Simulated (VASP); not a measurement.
# LiPt2 (P-3m1) in VASP: single point with PBE

Aim: the single point of LiPt2 with PBE.

All numbers are computed with VASP 6.6.1; they aren't measurements. Logs are shortened: lines on timing, memory, paths and dates and some standing lists are left out, and cuts for length are marked.

### 1 The cell of the first run

The structure is trigonal, space group P-3m1 (No. 164). The conventional cell has a = 2.926 Å, b = 2.926 Å, c = 6.897 Å, α = 90.00°, β = 90.00°, γ = 120.00°. Within 3.8 Å of Li (site symmetry -3m) lie 6 Pt at 2.89 Å and 6 Li at 2.93 Å. Pt (site symmetry 3m) has 9 Pt at 2.79 to 2.93 Å and 3 Li at 2.89 Å within 3.7 Å.

The cell was generated, and may not be a known phase.

### 2 Single point, PBE

Input file INCAR:

```
  PREC = Accurate
  ENCUT = 750
  EDIFF = 1E-6
  ISMEAR = 0
  SIGMA = 0.1
  LREAL = F
  LASPH = T
  NELM = 120
  ALGO = Normal
  ISIF = 2
  LWAVE = F
  LCHARG = F
  GGA = PE
  NBANDS = 18
  GGA_COMPAT = F
```

Input file KPOINTS:

```
regular mesh
0
Gamma
  6 6 4
```

Input file POSCAR:

```
LiPt2
1.0
    2.9255911200      0.0000000000      0.0000000000
   -1.4627955600      2.5336362300      0.0000000000
    0.0000000000      0.0000000000      6.8965914300
Li Pt
1 2
Direct
    0.0000000000      0.0000000000      0.0000000000
    0.6666666700      0.3333333300      0.6605715600
    0.3333333300      0.6666666700      0.3394284400
```

Potentials or basis: VASP PAW PBE potentials, release 64 (Li_sv, Pt).

Launch:

```
> cat potpaw_PBE.64/Li_sv/POTCAR potpaw_PBE.64/Pt/POTCAR > POTCAR
> mpirun -np 1 vasp_std > vasp.out
```

OUTCAR:

```text
PREC = Accurate
   ENCUT = 750
   EDIFF = 1E-6
   ISMEAR = 0
   LREAL = F
   LASPH = T
   NELM = 120
   ISIF = 2
   GGA = PE

 ion  position               nearest neighbor table
   1  0.000  0.000  0.000-   2 2.89   3 2.89   3 2.89   2 2.89   2 2.89   3 2.89
   2  0.667  0.333  0.661-   3 2.79   3 2.79   3 2.79   1 2.89   1 2.89   1 2.89
   3  0.333  0.667  0.339-   2 2.79   2 2.79   2 2.79   1 2.89   1 2.89   1 2.89

  LATTYP: Found a hexagonal cell.
 ALAT       =     2.9255911200
 C/A-ratio  =     2.3573326371

  Lattice vectors:

 A1 = (   2.9255911200,   0.0000000000,   0.0000000000)
 A2 = (  -1.4627955600,   2.5336362300,   0.0000000000)
 A3 = (   0.0000000000,   0.0000000000,   6.8965914300)

Analysis of symmetry for initial positions (statically):
=====================================================================
 Subroutine PRICEL returns:
 Original cell was already a primitive cell.

 Routine SETGRP: Setting up the symmetry group for a
 hexagonal supercell.

 Subroutine GETGRP returns: Found 12 space group operations
 (whereof 12 operations were pure point group operations)
 out of a pool of 24 trial point group operations.

The static configuration has the point symmetry D_3d.

Analysis of symmetry for dynamics (positions and initial velocities):
=====================================================================
 Subroutine PRICEL returns:
 Original cell was already a primitive cell.

 Routine SETGRP: Setting up the symmetry group for a
 hexagonal supercell.

 Subroutine GETGRP returns: Found 12 space group operations
 (whereof 12 operations were pure point group operations)
 out of a pool of 24 trial point group operations.

The dynamic configuration has the point symmetry D_3d.

 Subroutine INISYM returns: Found 12 space group operations
 (whereof 12 operations are pure point group operations),
 and found     1 'primitive' translations

----------------------------------------------------------------------------------------

                                     Primitive cell

  volume of cell :      51.1202

  direct lattice vectors                    reciprocal lattice vectors
     2.925591120  0.000000000  0.000000000     0.341811264  0.197344826  0.000000000
    -1.462795560  2.533636230  0.000000000     0.000000000  0.394689651  0.000000000
[... 84 lines left out ...]
   ENCUT  =  750.0 eV  55.12 Ry    7.42 a.u.   6.53  6.53 15.40*2*pi/ulx,y,z
   NELM   =    120;   NELMIN=  2; NELMDL= -5     # of ELM steps
   EDIFF  = 0.1E-05   stopping-criterion for ELM
   LREAL  =      F    real-space projection
   EDIFFG = 0.1E-04   stopping-criterion for IOM
   NSW    =      0    number of steps for IOM
   IBRION =     -1    ionic relax: 0-MD 1-quasi-New 2-CG
   NFREE  =      0    steps in history (QN), initial steepest desc. (CG)
   ISIF   =      2    stress and relaxation
   ISYM   =      2    0-nonsym 1-usesym 2-fastsym
   POTIM  = 0.5000    time-step for ionic-motion
   TEBEG  =    0.0;   TEEND  =   0.0 temperature during run
   PSTRESS=    0.0 pullay stress
   NELECT =      23.0000    total number of electrons
   NUPDOWN=      -1.0000    fix difference up-down
   EMIN   =  10.00;   EMAX   =-10.00  energy-range for DOS
   EFERMI =   0.00;   METHOD = LEGACY
   ISMEAR =     0;   SIGMA  =   0.10  broadening in eV -4-tet -1-fermi 0-gaus
   EFERMI_NEDOS =   21; number of points for ismear=-14 and -15
   IALGO  =     38    algorithm
   IMIX   =      4    mixing-type and parameters
     AMIX     =   0.40;   BMIX     =  1.00
     AMIX_MAG =   1.60;   BMIX_MAG =  1.00
  volume/ion in A,a.u.               =      17.04       114.99
  Fermi-wavevector in a.u.,A,eV,Ry     =   1.254450  2.370567 21.410733  1.573644
  Thomas-Fermi vector in A             =   2.388254
   LORBIT       =      0    0 simple, 1 ext, 2 COOP (PROOUT), +10 PAW based schemes
   GGA     = PE    functional components
   LHFCALC =     F    Hartree Fock is set to
   AEXX    =    0.0000 exact exchange contribution
   IVDW    =     0    specifies the selected vdW correction
   LEPSILON=     F    determine dielectric tensor
   LRPA    =     F    only Hartree local field effects (RPA)
 non-spin polarized calculation
 Gauss-broadening in eV      SIGMA  =   0.10
  energy-cutoff  :      750.00
  volume of cell :       51.12
 maximum number of plane-waves:      2419
 NGX is ok and might be reduce to    28
   NGX = 13   NGY = 13   NGZ = 31

 number of electron      23.0000000 magnetization

 Free energy of the ion-electron system (eV)
  ---------------------------------------------------
  ext. energy  EPLUGINS =         0.00000000
  ---------------------------------------------------
  free energy    TOTEN  =       -14.62744971 eV

  energy without entropy =      -14.60238947  energy(sigma->0) =      -14.61491959

 E-fermi :   5.8489     XC(G=0): -10.9876

 val. band max:        5.8460393728   @ k =   0.0000   0.3333   0.2500
 cond. band min:       5.8520074919   @ k =   0.3333   0.0000   0.2500
 fundamental gap:      0.0059681191
 Fermi energy:         5.8488539031

 k-point     1 :       0.0000    0.0000    0.0000
  band No.  band energies     occupation
      1     -39.4662      2.00000
      2      -1.8509      2.00000
      3       0.0663      2.00000
      4       2.9546      2.00000
      5       3.1849      2.00000
      6       3.1849      2.00000
[... 481 lines left out ...]
      5       2.9427      2.00000
      6       3.2673      2.00000
[... 10 lines left out ...]
     17      13.8842      0.00000
     18      16.5397      0.00000

------------------------ aborting loop because EDIFF is reached ----------------------------------------

  FORCE on cell =-STRESS in cart. coord.  units (eV):
  Direction    XX          YY          ZZ          XY          YZ          ZX
  --------------------------------------------------------------------------------------
  -------------------------------------------------------------------------------------
  Total       -5.1488517     -5.1488517     -1.6901621      0.0000000      0.0000000      0.0000000
  in kB     -161.3721474   -161.3721473    -52.9720210      0.0000000      0.0000000      0.0000000
  external PRESSURE =    -125.2387719 kB  Pullay stress =       0.0000000 kB

 VOLUME and BASIS-vectors are now :
 -----------------------------------------------------------------------------
  energy-cutoff  :      750.00
  volume of cell :       51.12
      direct lattice vectors                 reciprocal lattice vectors
     2.925591120  0.000000000  0.000000000     0.341811264  0.197344826  0.000000000
    -1.462795560  2.533636230  0.000000000     0.000000000  0.394689651  0.000000000
     0.000000000  0.000000000  6.896591430     0.000000000  0.000000000  0.144999165

 POSITION                                       TOTAL-FORCE (eV/Angst)
 -----------------------------------------------------------------------------------
      0.00000      0.00000      0.00000        -0.000000      0.000000      0.000000
      1.46280      0.84455      4.55569        -0.000000      0.000000      0.704821
     -0.00000      1.68909      2.34090         0.000000     -0.000000     -0.704821
 -----------------------------------------------------------------------------------
    total drift:                               -0.000000     -0.000000     -0.000000

  FREE ENERGIE OF THE ION-ELECTRON SYSTEM (eV)
  ---------------------------------------------------
  free  energy   TOTEN  =       -14.6274497076 eV

  energy  without entropy=      -14.6023894716  energy(sigma->0) =      -14.61491959
```

Run time: 69 s. Hardware: 1 thread of Intel Xeon 8259CL, shared host; peak memory 0.23 GiB.

What came out:

```
Free energy            : -14.6274 eV
Pressure               : -12.5 GPa
Largest force          : 0.705 eV/Å
Band gap on the k mesh : zero (an odd number of electrons rules out a gap without spin polarisation)
```

Forces in eV/Å, atoms in the order of the input:
```
Li   0.000  0.000  0.000
Pt   0.000  0.000  0.705
Pt   0.000  0.000 -0.705
```

Caveat: the k points lie up to 0.41 Å⁻¹ apart, too coarse for converged energies and pressures of a metal; spin-orbit coupling is left out, which moves the levels of the heavy elements.
